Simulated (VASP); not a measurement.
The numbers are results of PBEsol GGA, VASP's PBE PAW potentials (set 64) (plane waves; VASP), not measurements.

The input files of a VASP run:

File KPOINTS:
```
Automatic mesh
0
Gamma
10 10 6
0 0 0
```

**INCAR**
```
# general
SYSTEM  = Tb
PREC    = Accurate
ENCUT   = 180
LREAL   = F   # projection in real space or not
LASPH   = T   # aspherical one-centre terms

# electronic loop
EDIFF   = 1E-6   # SCF stop (eV)
NELM    = 100
ALGO    = Normal
LMAXMIX = 6

# smearing
ISMEAR  = 0
SIGMA   = 0.2

# functional
GGA     = PS   # PBEsol

# spin
ISPIN   = 2

# ions
ISIF    = 2

# output
LWAVE   = F
LCHARG  = F
LORBIT  = 11
```

### POSCAR
```
Tb
1.0
  3.7394950000   0.0000000000   0.0000000000
 -1.8697480000   3.2384980000   0.0000000000
  0.0000000000   0.0000000000   5.7036450000
Tb
2
Cart
 -0.0000022031   2.1589997462   1.4259112500
  1.8697492031   1.0794982538   4.2777337500
```

POTCAR, in this order: Tb (PBE.64 set). Program: vasp_std. The INCAR's line for the spin-polarised start is left out here.

The resulting files:

File OUTCAR:
```
 ion  position               nearest neighbor table
   1  0.333  0.667  0.250-
   2  0.667  0.333  0.750-
  LATTYP: Found a hexagonal cell.
 ALAT       =     3.7394950000
 C/A-ratio  =     1.5252447189
 Subroutine PRICEL returns:
 Original cell was already a primitive cell.
 Subroutine GETGRP returns: Found 24 space group operations
The static configuration has the point symmetry D_3d.
 The point group associated with its full space group is D_6h.
The dynamic configuration has the point symmetry D_3d.
The overall configuration has the point symmetry D_3d.
 Subroutine INISYM returns: Found 24 space group operations
 Subroutine IBZKPT returns following result:
 Found     56 irreducible k-points:

 Following reciprocal coordinates:
            Coordinates               Weight
  0.000000  0.000000  0.000000      1.000000
  0.100000  0.000000  0.000000      6.000000
  0.200000  0.000000  0.000000      6.000000
  0.300000  0.000000  0.000000      6.000000
  0.400000  0.000000  0.000000      6.000000
  0.500000  0.000000  0.000000      3.000000
  0.100000  0.100000  0.000000      6.000000
  0.200000  0.100000  0.000000     12.000000
  0.300000  0.100000  0.000000     12.000000
  0.400000  0.100000  0.000000     12.000000
  0.200000  0.200000  0.000000      6.000000
  0.300000  0.200000  0.000000     12.000000
  0.400000  0.200000  0.000000      6.000000
  0.300000  0.300000  0.000000      6.000000
  0.000000  0.000000  0.166667      2.000000
  0.100000  0.000000  0.166667     12.000000
  0.200000  0.000000  0.166667     12.000000
  0.300000  0.000000  0.166667     12.000000
  0.400000  0.000000  0.166667     12.000000
  0.500000  0.000000  0.166667      6.000000
  0.100000  0.100000  0.166667     12.000000
...
```

**OSZICAR**
```
...
DAV:  12    -0.174277964106E+02    0.51286E-03   -0.65880E-02  7691   0.159E+00    0.238E+01
DAV:  13    -0.175658652859E+02   -0.13807E+00   -0.14782E-01  7542   0.160E+00    0.305E+01
DAV:  14    -0.175521355987E+02    0.13730E-01   -0.72148E-03  7348   0.360E-01    0.303E+01
DAV:  15    -0.172285380030E+02    0.32360E+00   -0.52246E-01  7215   0.290E+00    0.112E+01
DAV:  16    -0.173634200203E+02   -0.13488E+00   -0.13866E-01  7500   0.136E+00    0.748E+00
DAV:  17    -0.174428783095E+02   -0.79458E-01   -0.51970E-02  7110   0.108E+00    0.774E+00
DAV:  18    -0.174784676191E+02   -0.35589E-01   -0.20762E-02  7776   0.768E-01    0.100E+01
DAV:  19    -0.174345124841E+02    0.43955E-01   -0.27556E-02  7044   0.957E-01    0.465E+00
DAV:  20    -0.174480009357E+02   -0.13488E-01   -0.57831E-03  6948   0.445E-01    0.718E+00
DAV:  21    -0.174518423226E+02   -0.38414E-02   -0.12586E-03  7803   0.223E-01    0.767E+00
DAV:  22    -0.174319894294E+02    0.19853E-01   -0.79734E-03  7515   0.506E-01    0.622E+00
DAV:  23    -0.174167542500E+02    0.15235E-01   -0.33268E-02  7549   0.807E-01    0.622E+00
DAV:  24    -0.174279129067E+02   -0.11159E-01   -0.11566E-03  6999   0.340E-01    0.570E+00
DAV:  25    -0.174266904841E+02    0.12224E-02   -0.28817E-03  7441   0.285E-01    0.575E+00
DAV:  26    -0.173246508733E+02    0.10204E+00   -0.66228E-01  7324   0.369E+00    0.866E+00
DAV:  27    -0.174242256793E+02   -0.99575E-01   -0.46512E-02  6800   0.103E+00    0.119E+01
DAV:  28    -0.173910482558E+02    0.33177E-01   -0.24398E-02  7114   0.689E-01    0.148E+01
DAV:  29    -0.173793024937E+02    0.11746E-01   -0.63914E-03  7144   0.439E-01    0.159E+01
DAV:  30    -0.173754551910E+02    0.38473E-02   -0.20952E-03  7349   0.211E-01    0.162E+01
DAV:  31    -0.173698867250E+02    0.55685E-02   -0.28416E-04  7866   0.837E-02    0.163E+01
DAV:  32    -0.173689064234E+02    0.98030E-03   -0.48913E-05  6994   0.402E-02    0.164E+01
DAV:  33    -0.172605050815E+02    0.10840E+00   -0.10625E-01  6692   0.117E+00    0.151E+01
DAV:  34    -0.173057841723E+02   -0.45279E-01   -0.18411E-02  6954   0.678E-01    0.123E+01
DAV:  35    -0.173734866657E+02   -0.67702E-01   -0.54233E-03  7430   0.586E-01    0.123E+01
DAV:  36    -0.173761598720E+02   -0.26732E-02   -0.53262E-04  7465   0.103E-01    0.122E+01
DAV:  37    -0.173925183989E+02   -0.16359E-01   -0.28549E-03  7161   0.382E-01    0.117E+01
DAV:  38    -0.173827477384E+02    0.97707E-02   -0.27453E-04  7364   0.109E-01    0.121E+01
DAV:  39    -0.173697425344E+02    0.13005E-01   -0.71685E-04  7046   0.155E-01    0.118E+01
DAV:  40    -0.173805347695E+02   -0.10792E-01   -0.51555E-03  6860   0.455E-01    0.119E+01
DAV:  41    -0.174057183276E+02   -0.25184E-01   -0.34704E-03  8350   0.344E-01    0.129E+01
DAV:  42    -0.174030347600E+02    0.26836E-02   -0.53988E-04  7207   0.117E-01    0.134E+01
DAV:  43    -0.173550384570E+02    0.47996E-01   -0.94507E-03  6799   0.429E-01    0.115E+01
DAV:  44    -0.173825688828E+02   -0.27530E-01   -0.26733E-03  6761   0.257E-01    0.105E+01
DAV:  45    -0.173987168841E+02   -0.16148E-01   -0.13959E-03  7158   0.163E-01    0.970E+00
DAV:  46    -0.174108637861E+02   -0.12147E-01   -0.77754E-04  7265   0.118E-01    0.924E+00
DAV:  47    -0.174189064503E+02   -0.80427E-02   -0.38395E-04  7137   0.722E-02    0.889E+00
DAV:  48    -0.174187592145E+02    0.14724E-03   -0.46327E-04  7939   0.107E-01    0.871E+00
DAV:  49    -0.174212721382E+02   -0.25129E-02   -0.10696E-03  7067   0.229E-01    0.908E+00
DAV:  50    -0.174003140615E+02    0.20958E-01   -0.38538E-03  6671   0.315E-01    0.892E+00
DAV:  51    -0.174291708978E+02   -0.28857E-01   -0.63518E-03  6974   0.383E-01    0.942E+00
DAV:  52    -0.174061957921E+02    0.22975E-01   -0.90524E-04  6786   0.214E-01    0.965E+00
DAV:  53    -0.174077296219E+02   -0.15338E-02   -0.41411E-05  7327   0.332E-02    0.964E+00
DAV:  54    -0.174152313244E+02   -0.75017E-02   -0.69844E-04  6696   0.166E-01    0.961E+00
DAV:  55    -0.174135980490E+02    0.16333E-02   -0.34247E-04  7572   0.112E-01    0.971E+00
DAV:  56    -0.173674983464E+02    0.46100E-01   -0.33676E-02  6947   0.946E-01    0.102E+01
DAV:  57    -0.173843527023E+02   -0.16854E-01   -0.34785E-02  7995   0.746E-01    0.982E+00
DAV:  58    -0.174066049817E+02   -0.22252E-01   -0.28423E-02  7830   0.375E-01    0.984E+00
DAV:  59    -0.174160833903E+02   -0.94784E-02   -0.71122E-03  7472   0.219E-01    0.102E+01
DAV:  60    -0.174154772683E+02    0.60612E-03   -0.34641E-03  8443   0.143E-01    0.110E+01
DAV:  61    -0.173735612021E+02    0.41916E-01   -0.27197E-02  6814   0.502E-01    0.881E+00
DAV:  62    -0.173932891048E+02   -0.19728E-01   -0.32675E-02  7136   0.610E-01    0.786E+00
DAV:  63    -0.174235634707E+02   -0.30274E-01   -0.12608E-02  7943   0.331E-01    0.888E+00
DAV:  64    -0.174183662859E+02    0.51972E-02   -0.42057E-03  7040   0.273E-01    0.933E+00
DAV:  65    -0.174153289417E+02    0.30373E-02   -0.17578E-03  7655   0.124E-01    0.100E+01
DAV:  66    -0.174092461815E+02    0.60828E-02   -0.74132E-04  7043   0.197E-01    0.108E+01
DAV:  67    -0.173962179882E+02    0.13028E-01   -0.10853E-02  7240   0.441E-01    0.112E+01
DAV:  68    -0.174004655332E+02   -0.42475E-02   -0.22542E-02  7373   0.355E-01    0.113E+01
DAV:  69    -0.174093725173E+02   -0.89070E-02   -0.78746E-03  7241   0.195E-01    0.115E+01
DAV:  70    -0.174052757399E+02    0.40968E-02   -0.91858E-04  6998   0.136E-01    0.117E+01
DAV:  71    -0.174264717570E+02   -0.21196E-01   -0.17103E-02  7092   0.345E-01    0.141E+01
DAV:  72    -0.173788156418E+02    0.47656E-01   -0.12385E-02  6960   0.403E-01    0.129E+01
DAV:  73    -0.173253789019E+02    0.53437E-01   -0.30324E-01  7330   0.116E+00    0.100E+01
DAV:  74    -0.173941873515E+02   -0.68808E-01   -0.40244E-01  7110   0.171E+00    0.143E+01
DAV:  75    -0.174398595037E+02   -0.45672E-01   -0.51780E-02  8003   0.997E-01    0.181E+01
DAV:  76    -0.174113422734E+02    0.28517E-01   -0.11971E-02  7388   0.705E-01    0.200E+01
DAV:  77    -0.174005262512E+02    0.10816E-01   -0.48404E-03  7268   0.355E-01    0.207E+01
DAV:  78    -0.173966750425E+02    0.38512E-02   -0.77633E-04  7467   0.138E-01    0.208E+01
DAV:  79    -0.173905866126E+02    0.60884E-02   -0.10454E-04  7467   0.498E-02    0.207E+01
DAV:  80    -0.173893478847E+02    0.12387E-02   -0.89162E-06  7871   0.156E-02    0.207E+01
DAV:  81    -0.173757712931E+02    0.13577E-01   -0.10479E-03  6919   0.206E-01    0.211E+01
DAV:  82    -0.173732778719E+02    0.24934E-02   -0.78334E-05  7238   0.513E-02    0.211E+01
DAV:  83    -0.173707239284E+02    0.25539E-02   -0.29391E-05  7354   0.281E-02    0.210E+01
DAV:  84    -0.173775619308E+02   -0.68380E-02   -0.13805E-03  7055   0.220E-01    0.208E+01
DAV:  85    -0.173804147025E+02   -0.28528E-02   -0.24028E-03  7173   0.308E-01    0.208E+01
DAV:  86    -0.174057702009E+02   -0.25355E-01   -0.13593E-03  7061   0.250E-01    0.218E+01
DAV:  87    -0.174031284086E+02    0.26418E-02   -0.15473E-04  6887   0.663E-02    0.219E+01
DAV:  88    -0.174062395046E+02   -0.31111E-02   -0.50924E-04  6914   0.197E-01    0.223E+01
DAV:  89    -0.174104705820E+02   -0.42311E-02   -0.48583E-04  7092   0.179E-01    0.228E+01
DAV:  90    -0.174128650315E+02   -0.23944E-02   -0.63092E-04  7043   0.201E-01    0.234E+01
DAV:  91    -0.174371915253E+02   -0.24326E-01   -0.16989E-02  6920   0.771E-01    0.236E+01
DAV:  92    -0.173187850404E+02    0.11841E+00   -0.23492E-02  7112   0.607E-01    0.232E+01
DAV:  93    -0.172543403869E+02    0.64445E-01   -0.75457E-03  7293   0.277E-01    0.234E+01
DAV:  94    -0.172635683177E+02   -0.92279E-02   -0.10088E-03  6981   0.112E-01    0.232E+01
DAV:  95    -0.172658853387E+02   -0.23170E-02   -0.15927E-04  7318   0.467E-02    0.231E+01
DAV:  96    -0.172701983806E+02   -0.43130E-02   -0.30412E-03  7014   0.220E-01    0.233E+01
DAV:  97    -0.172711055928E+02   -0.90721E-03   -0.64562E-05  7045   0.371E-02    0.233E+01
DAV:  98    -0.172687899449E+02    0.23156E-02   -0.43895E-04  6662   0.678E-02    0.233E+01
DAV:  99    -0.172811456422E+02   -0.12356E-01   -0.47790E-04  6231   0.613E-02    0.232E+01
DAV: 100    -0.173123894614E+02   -0.31244E-01   -0.29069E-03  6516   0.173E-01
   1 F= -.17312389E+02 E0= -.17206156E+02  d E =-.212467E+00  mag=    12.0285
```

File OUTCAR:
```
------------------------ aborting loop EDIFF was not reached (unconverged)  ----------------------------
  FORCE on cell =-STRESS in cart. coord.  units (eV):
  Direction    XX          YY          ZZ          XY          YZ          ZX
  --------------------------------------------------------------------------------------
  Total        3.2892767      3.2892774      9.4507674     -0.0000005      0.0000000      0.0000000
  in kB       76.2960256     76.2960413    219.2141480     -0.0000118      0.0000000      0.0000000
  external PRESSURE =     123.9354050 kB  Pullay stress =       0.0000000 kB
  volume of cell :       69.07
      direct lattice vectors                 reciprocal lattice vectors
     3.739495000  0.000000000  0.000000000     0.267415787  0.154392602  0.000000000
    -1.869748000  3.238498000  0.000000000     0.000000000  0.308785122  0.000000000
     0.000000000  0.000000000  5.703645000     0.000000000  0.000000000  0.175326480
 POSITION                                       TOTAL-FORCE (eV/Angst)
 -----------------------------------------------------------------------------------
     -0.00000      2.15900      1.42591         0.000000     -0.000000      0.000000
      1.86975      1.07950      4.27773        -0.000000      0.000000      0.000000
 -----------------------------------------------------------------------------------
    total drift:                               -0.001773      0.000651     -0.000015
  FREE ENERGIE OF THE ION-ELECTRON SYSTEM (eV)
  ---------------------------------------------------
  free  energy   TOTEN  =       -17.3123894614 eV

  energy  without entropy=      -17.0999228731  energy(sigma->0) =      -17.20615617

 total charge

# of ion       s       p       d       f       tot
--------------------------------------------------
    1        2.045   6.172   0.450   8.322  16.989
    2        2.045   6.172   0.450   8.322  16.989
--------------------------------------------------
tot          4.090  12.344   0.900  16.644  33.978

 magnetization (x)

# of ion       s       p       d       f       tot
--------------------------------------------------
    1       -0.001  -0.011   0.134   5.486   5.609
    2       -0.001  -0.011   0.134   5.486   5.609
--------------------------------------------------
tot         -0.001  -0.022   0.268  10.973  11.218
```
(Selected blocks of OUTCAR.)

### stdout
```
...
DAV:  81    -0.173757712931E+02    0.13577E-01   -0.10479E-03  6919   0.206E-01    0.211E+01
DAV:  82    -0.173732778719E+02    0.24934E-02   -0.78334E-05  7238   0.513E-02    0.211E+01
DAV:  83    -0.173707239284E+02    0.25539E-02   -0.29391E-05  7354   0.281E-02    0.210E+01
DAV:  84    -0.173775619308E+02   -0.68380E-02   -0.13805E-03  7055   0.220E-01    0.208E+01
DAV:  85    -0.173804147025E+02   -0.28528E-02   -0.24028E-03  7173   0.308E-01    0.208E+01
DAV:  86    -0.174057702009E+02   -0.25355E-01   -0.13593E-03  7061   0.250E-01    0.218E+01
DAV:  87    -0.174031284086E+02    0.26418E-02   -0.15473E-04  6887   0.663E-02    0.219E+01
DAV:  88    -0.174062395046E+02   -0.31111E-02   -0.50924E-04  6914   0.197E-01    0.223E+01
DAV:  89    -0.174104705820E+02   -0.42311E-02   -0.48583E-04  7092   0.179E-01    0.228E+01
DAV:  90    -0.174128650315E+02   -0.23944E-02   -0.63092E-04  7043   0.201E-01    0.234E+01
DAV:  91    -0.174371915253E+02   -0.24326E-01   -0.16989E-02  6920   0.771E-01    0.236E+01
DAV:  92    -0.173187850404E+02    0.11841E+00   -0.23492E-02  7112   0.607E-01    0.232E+01
DAV:  93    -0.172543403869E+02    0.64445E-01   -0.75457E-03  7293   0.277E-01    0.234E+01
DAV:  94    -0.172635683177E+02   -0.92279E-02   -0.10088E-03  6981   0.112E-01    0.232E+01
DAV:  95    -0.172658853387E+02   -0.23170E-02   -0.15927E-04  7318   0.467E-02    0.231E+01
DAV:  96    -0.172701983806E+02   -0.43130E-02   -0.30412E-03  7014   0.220E-01    0.233E+01
DAV:  97    -0.172711055928E+02   -0.90721E-03   -0.64562E-05  7045   0.371E-02    0.233E+01
DAV:  98    -0.172687899449E+02    0.23156E-02   -0.43895E-04  6662   0.678E-02    0.233E+01
DAV:  99    -0.172811456422E+02   -0.12356E-01   -0.47790E-04  6231   0.613E-02    0.232E+01
DAV: 100    -0.173123894614E+02   -0.31244E-01   -0.29069E-03  6516   0.173E-01

 -----------------------------------------------------------------------------
|                                                                             |
|           W    W    AA    RRRRR   N    N  II  N    N   GGGG   !!!           |
|           W    W   A  A   R    R  NN   N  II  NN   N  G    G  !!!           |
|           W    W  A    A  R    R  N N  N  II  N N  N  G       !!!           |
|           W WW W  AAAAAA  RRRRR   N  N N  II  N  N N  G  GGG   !            |
|           WW  WW  A    A  R   R   N   NN  II  N   NN  G    G                |
|           W    W  A    A  R    R  N    N  II  N    N   GGGG   !!!           |
|                                                                             |
|     The electronic self-consistency was not achieved in the given           |
|     number of steps (NELM). The forces and other quantities evaluated       |
|     might not be reliable so examine the results carefully. If you find     |
|     spurious results, we suggest increasing NELM, if you were close to      |
|     convergence or switching to a different ALGO or adjusting the           |
|     density mixing parameters otherwise.                                    |
|                                                                             |
 -----------------------------------------------------------------------------

   1 F= -.17312389E+02 E0= -.17206156E+02  d E =-.212467E+00  mag=    12.0285
```

Convergence was not reached.

The stress can't be trusted: the density is unconverged, and the cut-off of 180 eV is far below the base run's 300 eV. The run has a spin-polarised start.

The structure comes from a computed database's Tb entry; how it stands against other phases isn't given here. The cell was not relaxed at this level, and its volume is 4.6 % above that of the base run's cell. The run is one of a series of settings (ENCUT = 180 against the base run), some of them coarse on purpose.
